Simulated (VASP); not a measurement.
Output of a VASP run:

### OSZICAR
```
       N       E                     dE             d eps       ncg     rms          rms(c)
DAV:   1     0.378459663527E+03    0.37846E+03   -0.20814E+04  2000   0.139E+03
DAV:   2    -0.281615668337E+02   -0.40662E+03   -0.40039E+03  2545   0.417E+02
DAV:   3    -0.501891425583E+02   -0.22028E+02   -0.21952E+02  2135   0.107E+02
DAV:   4    -0.508619689993E+02   -0.67283E+00   -0.67181E+00  3519   0.162E+01
DAV:   5    -0.508679284012E+02   -0.59594E-02   -0.59309E-02  2418   0.122E+00    0.336E+01
DAV:   6    -0.426920877005E+02    0.81758E+01   -0.92448E+01  2722   0.666E+01    0.188E+01
DAV:   7    -0.419069168374E+02    0.78517E+00   -0.33878E+01  2520   0.507E+01    0.153E+01
DAV:   8    -0.410722505940E+02    0.83467E+00   -0.29830E+00  2381   0.148E+01    0.556E+00
DAV:   9    -0.410674200692E+02    0.48305E-02   -0.81731E-01  2640   0.731E+00    0.270E+00
DAV:  10    -0.410188672851E+02    0.48553E-01   -0.19301E-01  2188   0.433E+00    0.823E-01
DAV:  11    -0.410197874634E+02   -0.92018E-03   -0.15506E-02  2492   0.892E-01    0.301E-01
DAV:  12    -0.410209021385E+02   -0.11147E-02   -0.18517E-02  2373   0.895E-01    0.466E-01
DAV:  13    -0.410193392663E+02    0.15629E-02   -0.49153E-03  2473   0.616E-01    0.839E-02
DAV:  14    -0.410193127969E+02    0.26469E-04   -0.66764E-04  2152   0.145E-01    0.338E-02
DAV:  15    -0.410193088893E+02    0.39075E-05   -0.39633E-05  2486   0.546E-02    0.170E-02
DAV:  16    -0.410193074469E+02    0.14424E-05   -0.22257E-06  1556   0.110E-02    0.115E-02
DAV:  17    -0.410193062053E+02    0.12417E-05   -0.55354E-06  1743   0.213E-02    0.443E-03
DAV:  18    -0.410193062892E+02   -0.83946E-07   -0.50029E-07  1067   0.566E-03
   1 F= -.41019306E+02 E0= -.41014755E+02  d E =-.910194E-02  mag=    -0.0033
```

OUTCAR:
```
------------------------ aborting loop because EDIFF is reached ----------------------------------------
  FORCE on cell =-STRESS in cart. coord.  units (eV):
  Direction    XX          YY          ZZ          XY          YZ          ZX
  --------------------------------------------------------------------------------------
  Total       -9.1739523     -9.1739523     -9.1739523     -0.0000000     -0.0000000      0.0000000
  in kB     -235.0566575   -235.0566575   -235.0566575     -0.0000000     -0.0000000      0.0000000
  external PRESSURE =    -235.0566575 kB  Pullay stress =       0.0000000 kB
  volume of cell :       62.53
      direct lattice vectors                 reciprocal lattice vectors
     3.969156000  0.000000000  0.000000000     0.251942730  0.000000000  0.000000000
     0.000000000  3.969156000  0.000000000     0.000000000  0.251942730  0.000000000
     0.000000000  0.000000000  3.969156000     0.000000000  0.000000000  0.251942730
 POSITION                                       TOTAL-FORCE (eV/Angst)
 -----------------------------------------------------------------------------------
      0.00000      0.00000      0.00000         0.000000      0.000000      0.000000
      1.98458      1.98458      1.98458         0.000000      0.000000      0.000000
      1.98458      0.00000      1.98458         0.000000      0.000000      0.000000
      0.00000      1.98458      1.98458         0.000000      0.000000      0.000000
      1.98458      1.98458      0.00000         0.000000      0.000000      0.000000
 -----------------------------------------------------------------------------------
    total drift:                                0.000000      0.000000      0.000000
  FREE ENERGIE OF THE ION-ELECTRON SYSTEM (eV)
  ---------------------------------------------------
  free  energy   TOTEN  =       -41.0193062892 eV

  energy  without entropy=      -41.0102043498  energy(sigma->0) =      -41.01475532

 total charge

# of ion       s       p       d       tot
------------------------------------------
    1        1.993   5.742   0.181   7.916
    2        2.256   6.286   2.843  11.384
    3        1.582   3.425   0.000   5.007
    4        1.582   3.425   0.000   5.007
    5        1.582   3.425   0.000   5.007
--------------------------------------------------
tot          8.994  22.303   3.024  34.321

 magnetization (x)

# of ion       s       p       d       tot
------------------------------------------
    1        0.000   0.000  -0.000  -0.000
    2       -0.000  -0.000  -0.003  -0.003
    3        0.000   0.000   0.000   0.000
    4        0.000   0.000   0.000   0.000
    5        0.000   0.000   0.000   0.000
--------------------------------------------------
tot         -0.000   0.000  -0.003  -0.003
```
(Selected blocks of OUTCAR.)

POSCAR:
```
SrVO3
1
    3.9691560000     0.0000000000     0.0000000000
    0.0000000000     3.9691560000     0.0000000000
    0.0000000000     0.0000000000     3.9691560000
Sr V O
1 1 3
Direct
  0.0000000000   0.0000000000   0.0000000000
  0.5000000000   0.5000000000   0.5000000000
  0.5000000000   0.0000000000   0.5000000000
  0.0000000000   0.5000000000   0.5000000000
  0.5000000000   0.5000000000   0.0000000000
```

**Question.** Write an INCAR and KPOINTS that could have produced this output.

**Answer.** This is not unique; one that fits is the input of the run itself, PBEsol GGA, plane waves, VASP's PBE PAW potentials (set 64).

KPOINTS:
```
Automatic mesh
0
Gamma
7 7 7
0 0 0
```

### INCAR
```
ALGO  =  Normal
EDIFF  =  1E-6
ENCUT  =  400
GGA  =  PS
ISIF  =  2
ISMEAR  =  0
ISPIN  =  2
LASPH  =  .True.
LCHARG  =  .False.
LMAXMIX  =  4
LORBIT  =  11
LREAL  =  .False.
LWAVE  =  .False.
NELM  =  100
PREC  =  Accurate
SIGMA  =  0.1
SYSTEM  =  SrVO3
```

POTCAR, in this order: Sr_sv V_sv O (PBE.64 set). Program: vasp_std. The INCAR's line for the spin-polarised start is left out here.

At this cut-off the stress carries a Pulay error, which pulls relaxed volumes low. The run has a spin-polarised start. Only V was given a starting moment, which fell to nearly zero; orders that need a larger cell were not tried in this run.

The structure is the cubic perovskite of a computed database's SrVO3 entry, with its cell scaled; how it stands against other phases isn't given here. The cell was not relaxed at this level and is stretched well past equilibrium, hence the large negative pressure. The run is one of a series of settings (GGA = PS against the base run), some of them coarse on purpose.
